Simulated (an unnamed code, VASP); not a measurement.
# TiAl6O11 (amorphous 25TiO2-75Al2O3 (mol %)): VASP beside the unnamed code, part 2 of 2

Aim: how closely do two programs agree when they are given the same cell, functional and k mesh? Of the first pair: The structure shown is the start of the unnamed-code relaxation below; VASP solves that cell, so the two are compared at the walk's first step.

VASP 6.6.1 and the unnamed code.

So far. Step 3 (VASP: single point, PBE, start cell, pair 1): The run ends at a pressure of 2.93 GPa, with forces up to 2.2 eV/Å.

## 6. VASP: single point, PBE, relaxed cell, pair 2

Level of this step: PBE, no spin polarisation; plane waves and PAW (Ti_sv, Al, O) (VASP).

The same cell, functional, mesh and smearing now go to VASP, with its own data sets.

INCAR reads:

```
SYSTEM = TiAl6O11
PREC = Accurate
ENCUT = 600
EDIFF = 1E-06
NELM = 120
ISMEAR = -1
SIGMA = 0.025
LREAL = Auto
ALGO = Normal
GGA = PE
NBANDS = 368
LASPH = .TRUE.
LORBIT = 11
LWAVE = .FALSE.
LCHARG = .FALSE.
ISIF = 2
GGA_COMPAT = .FALSE.
EFERMI = MIDGAP
NCORE = 2
```

POSCAR reads:

```
TiAl6O11
1.0
   10.3496120000     -0.0414160000     -0.0168330000
   -0.0414160000     11.0950810000     -0.1246580000
   -0.0168330000     -0.1246580000     10.6361680000
Ti Al O
6 36 66
Direct
    0.4990100000      0.9377400000      0.6766700000
    0.2218400000      0.9981000000      0.3999800000
    0.8783400000      0.3730500000      0.2096500000
    0.1484600000      0.5969300000      0.1734000000
    0.2255700000      0.6651800000      0.5039100000
    0.0880500000      0.1492300000      0.1048400000
    0.0662000000      0.8112600000      0.7407700000
    0.4026000000      0.8032100000      0.1414500000
    0.6771100000      0.4073000000      0.4593900000
    0.9290000000      0.3558300000      0.6051000000
    0.6244600000      0.1191900000      0.2380500000
    0.5285500000      0.3829300000      0.8686100000
    0.2842800000      0.0280000000      0.8976100000
    0.2235700000      0.3768200000      0.5155100000
    0.1214400000      0.8450000000      0.0328500000
    0.1172800000      0.1230800000      0.6801000000
    0.9444900000      0.5558100000      0.3960700000
    0.5119900000      0.6182500000      0.3523900000
    0.5414700000      0.9105700000      0.3852600000
    0.5627000000      0.6176900000      0.6552200000
    0.7708900000      0.1336700000      0.4880300000
    0.0688900000      0.1989800000      0.3840400000
    0.5643900000      0.9473800000      0.9834800000
    0.7214500000      0.2306700000      0.0404800000
    0.3190500000      0.4665000000      0.7473400000
    0.8768400000      0.9579400000      0.6719900000
    0.8284100000      0.9501800000      0.0939000000
    0.4735100000      0.2487400000      0.6145600000
    0.2064000000      0.2981400000      0.9074400000
    0.9234800000      0.2907500000      0.8500300000
[... 72 atom lines left out ...]
    0.4734100000      0.1972200000      0.2260700000
    0.7582000000      0.6349200000      0.1383000000
    0.5658400000      0.5027200000      0.9919900000
    0.7317400000      0.6652900000      0.6476800000
    0.5825800000      0.2704700000      0.7460300000
    0.1690900000      0.0019700000      0.0229800000
```

KPOINTS reads:

```
Automatic mesh
0
Gamma
1 1 1
0 0 0
```

Potentials, in the order of the species: Ti_sv, Al and O (PBE family, release 64).

Started as:

```bash
$ mpirun -np 8 vasp_gam
```

Log:

```text
[... set-up lines as in an earlier step ...]
 entering main loop
       N       E                     dE             d eps       ncg     rms          rms(c)
DAV:   1     0.712377597464E+04    0.71238E+04   -0.35558E+05   736   0.183E+03
DAV:   2     0.461734096929E+02   -0.70776E+04   -0.66513E+04   864   0.457E+02
DAV:   3    -0.908750441184E+03   -0.95492E+03   -0.93962E+03   832   0.181E+02
DAV:   4    -0.964989110815E+03   -0.56239E+02   -0.55942E+02  1048   0.444E+01
[...]
DAV:  18    -0.820712075845E+03   -0.28256E-05   -0.25754E-05  1024   0.152E-02    0.958E-03
DAV:  19    -0.820712078217E+03   -0.23716E-05   -0.13479E-05   888   0.914E-03    0.624E-03
DAV:  20    -0.820712078445E+03   -0.22766E-06   -0.16078E-06   544   0.434E-03
   1 F= -.82071208E+03 E0= -.82071208E+03  d E =0.000000E+00
```

Parts of OUTCAR (step 6):

```text
  Total       -1.4276756     -1.3902843     -1.6407439     -0.1805315      0.0135832     -0.0998746
  in kB       -1.8731184     -1.8240608     -2.1526653     -0.2368584      0.0178212     -0.1310360
  external PRESSURE =      -1.9499482 kB  Pullay stress =       0.0000000 kB

 POSITION                                       TOTAL-FORCE (eV/Angst)
 -----------------------------------------------------------------------------------
      5.11433     10.29928      7.07188        -0.001988     -0.059798     -0.000450
      2.24789     11.01495      4.12610         0.024869      0.027624     -0.008370
      9.07150      4.07651      2.16858        -0.020701     -0.015202     -0.034042
      1.50886      6.59522      1.76740        -0.055454      0.062648      0.107459
      2.29853      7.30807      5.27295        -0.013028      0.001435     -0.005011
      0.90334      1.63900      1.09501         0.072271      0.035548      0.012011
      0.63908      8.90591      7.77671        -0.004425      0.015714     -0.005593
      4.13111      8.87737      1.39758         0.000334     -0.000369      0.002529
[...]
0.58393      3.60220      5.16944         0.002000     -0.005608      0.012021
      1.14341      6.79277      3.92868        -0.044923     -0.028289     -0.036976
      0.75045      6.79524      0.16366        -0.029828      0.006752     -0.098159
      9.54242      0.98200      4.39047         0.012473      0.008208     -0.005016
     10.22500      5.53811      2.32804         0.022282      0.034559      0.022015
[...]
-----------------------------------------------------------------------------------
    total drift:                               -0.028082      0.030296     -0.000805

  FREE ENERGIE OF THE ION-ELECTRON SYSTEM (eV)
  ---------------------------------------------------
  free  energy   TOTEN  =      -820.7120784446 eV

  energy  without entropy=     -820.7120784446  energy(sigma->0) =     -820.71207844

[... 1 part as in an earlier step ...]

[... 2 further parts left out ...]
[key lines of the parts left out:]
E-fermi :   4.9949
```

The run ends at a pressure of -0.19 GPa, with forces up to 0.14 eV/Å.

## 7. Comparison

What differs besides the data sets and the points named for the pairs above, as far as they apply: the cutoff is 420 eV in the unnamed code and 600 eV in VASP (PREC = Accurate, projectors in real space). Total energies have different zeros and are not compared.

The two programs side by side:

```
              quantity  unnamed  VASP  difference
        pressure (GPa)    0.01  -0.19       +0.20
gap on the k mesh (eV)   3.111  3.083      +0.028
```

Forces on 7 of the 108 atoms, those with the largest forces and the largest differences (eV/Å; atoms numbered as in POSCAR):

```csv
atom,"unnamed code x, y, z","VASP x, y, z"
Ti4,"-0.018, 0.008, -0.013","-0.055, 0.063, 0.107"
O44,"0.007, -0.005, -0.001","-0.052, -0.067, -0.013"
O50,"0.001, 0.004, -0.001","-0.091, -0.045, -0.004"
O56,"0.002, -0.004, 0.001","-0.030, 0.007, -0.098"
O61,"0.006, -0.003, -0.001","0.099, -0.064, -0.036"
O73,"-0.002, 0.011, 0.001","-0.029, 0.062, 0.055"
O99,"0.002, 0.000, -0.004","0.085, -0.033, 0.007"
```

The forces differ by 22 meV/Å r.m.s., where the r.m.s. force is 0.004 eV/Å in the unnamed code and 0.023 eV/Å in VASP: the atoms lie near their places of rest in the unnamed code, so a percentage would say little (all taken over all components). A gap on the mesh is an upper bound, since the band edges may lie between its points.

## 8. Outcome

| Property | Result |
| --- | --- |
| r.m.s. force difference (single point, PBE, start cell, pair 1) | 3.6 % of the r.m.s. force |
| r.m.s. force difference (single point, PBE, relaxed cell, pair 2) | 22 meV/Å |

In words: The r.m.s. force difference is 22 meV/Å (single point, PBE, relaxed cell, pair 2), beyond the 12 meV/Å picked in this series as the mark of a large difference. What causes the difference of the single point, PBE, start cell, pair 1 pair stays open here. What causes the difference of the single point, PBE, relaxed cell, pair 2 pair stays open here. How closely two codes agree says nothing of how well the functional describes the real material.

[Lines on the potential files, build, host, timing and source positions are cut from VASP's logs without a mark.]

[Logs are printed without paths, hosts, clocks, repeated set-up lines and the standing remarks that a program may print on its own settings, such as how far it seeks lower states.]

[Hosts, paths, dates, database ids (printed as entryN), source tags and the programs' standing remarks are cut or masked in the printed files.]

[VASP runs that did not converge can be left out without a line of their own.]
